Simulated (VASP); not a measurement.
All values below come from PBE GGA, VASP's PBE PAW potentials (set 64) (plane waves; VASP).

VASP ran on this input.

File KPOINTS:
```
Automatic mesh
0
G
 6 6 6
```

File POSCAR:
```
Si
1
    0.0000000000     2.7155000000     2.7155000000
    2.7155000000     0.0000000000     2.7155000000
    2.7155000000     2.7155000000     0.0000000000
Si
2
Direct
  0.0000000000   0.0000000000   0.0000000000
  0.2500000000   0.2500000000   0.2500000000
```

INCAR:
```
SYSTEM = Si
PREC = Normal
ENCUT = 350
EDIFF = 1E-8
NELM = 1
ALGO = Exact
LREAL = .FALSE.
LASPH = .TRUE.
ISMEAR = 0
SIGMA = 0.01
GGA = PE
LWAVE = .TRUE.
LCHARG = .FALSE.
NBANDS = 120
LOPTICS = .TRUE.
```

POTCAR, in this order: Si_GW (PBE.64 set). Program: vasp_std. Read from the step before: WAVECAR.

The resulting files:

OSZICAR:
```
       N       E                     dE             d eps       ncg     rms          rms(c)
DIA:   1    -0.108150549187E+02   -0.10815E+02    0.00000E+00     0   0.000E+00
   1 F= -.10815055E+02 E0= -.10815055E+02  d E =0.000000E+00
 imaginary and real dielectric function
```

**OUTCAR**
```


 plasma frequency squared (from intraband transitions) (eV^2)
  --------------------------------------------------------------------------------------
       0.000       0.000       0.000
       0.000       0.000       0.000
       0.000       0.000       0.000

 plasma frequency squared (from interband transitions, int dw w eps(2)(w)) (eV^2)
  --------------------------------------------------------------------------------------
     285.278       0.000       0.000       0.000      -0.000       0.000
       0.000      -0.000     285.278       0.000       0.000      -0.000
      -0.000      -0.000       0.000       0.000     285.278       0.000
```
(Selected blocks of OUTCAR.)

File OUTCAR:
```
 val. band max:        5.4692158769   @ k =   0.0000   0.0000   0.0000

 cond. band min:       6.1770572968   @ k =   0.5000   0.5000   0.0000



 k-point     1 :       0.0000    0.0000    0.0000
  band No.  band energies     occupation
      1      -6.4936      2.00000
      2       5.4692      2.00000
      3       5.4692      2.00000
      4       5.4692      2.00000
      5       8.0286      0.00000
      6       8.0286      0.00000
      7       8.0286      0.00000
      8       8.8274      0.00000
      9      13.1940      0.00000
     10      13.1940      0.00000
     11      13.4238      0.00000
     12      16.7195      0.00000
     13      16.7195      0.00000
     14      16.7195      0.00000
     15      20.8723      0.00000
     16      28.5466      0.00000
     17      28.5466      0.00000
     18      28.5467      0.00000
     19      29.6481      0.00000
     20      29.6481      0.00000
     21      31.2640      0.00000
     22      31.2640      0.00000
     23      31.2640      0.00000
     24      34.7132      0.00000
     25      34.7132      0.00000
     26      34.7132      0.00000
     27      40.2026      0.00000
     28      40.2026      0.00000
     29      40.2027      0.00000
     30      43.8365      0.00000
     31      43.9361      0.00000
     32      43.9361      0.00000
     33      46.0029      0.00000
     34      46.0029      0.00000
     35      47.7817      0.00000
     36      47.7817      0.00000
     37      47.7817      0.00000
     38      49.4756      0.00000
     39      49.4756      0.00000
     40      49.4756      0.00000
     41      50.0547      0.00000
     42      50.4972      0.00000
     43      50.4973      0.00000
     44      50.4973      0.00000
     45      50.5340      0.00000
     46      50.5340      0.00000
     47      50.5340      0.00000
     48      51.9029      0.00000
     49      51.9029      0.00000
     50      51.9029      0.00000
     51      55.9083      0.00000
     52      57.0001      0.00000
...
```

This step starts from the orbitals of the step before and diagonalises once, to get the many empty bands. The band edges are those on the 6×6×6 mesh: silicon's conduction band minimum lies between Γ and X, near X, and this mesh misses it.

The compound is Si in the diamond structure. The cell was not relaxed at this level.
